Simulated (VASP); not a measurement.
Data:

```
HfSe2
1.0
    1.87500    -3.24760     0.00000
    1.87500     3.24760     0.00000
    0.00000     0.00000     6.16000
Hf Se
1 2
Cartesian
  0.00000   0.00000   0.00000
  1.87500   1.08253   1.57080
  1.87500  -1.08253   4.58920
```

Level of theory: PBEsol GGA, VASP's PBE PAW potentials (set 64) (plane waves; VASP). Settings: 400 eV cut-off, 7×7×4 Γ-centred mesh, Gaussian smearing of 0.050 eV, potentials Hf_pv Se.

Energy and stress use the plane-wave basis of the starting cell. Without a dispersion term in the relaxation, distances and binding between the weakly bound layers, chains or molecules are unreliable, and so is what depends on them.

The ions, cell shape and volume are relaxed. Which structure does the run end with?

```
HfSe2
1.0
    1.85298    -3.20945     0.00000
    1.85298     3.20945     0.00000
    0.00000     0.00000     6.16907
Hf Se
1 2
Direct
  0.00000   0.00000   0.00000
  0.33333   0.66667   0.25490
  0.66667   0.33333   0.74510
```
Space group P-3m1 (164), at a tolerance of 0.03 Å.

How do energy and volume change from the first to the last step?

The energy (σ→0) changes by -4.2 meV/atom and the volume by -2.2 %, in 5 ionic steps.

The compound is HfSe2 in the 1T layered structure. This run relaxes it. Symmetry was kept, so distortions that lower it aren't found.
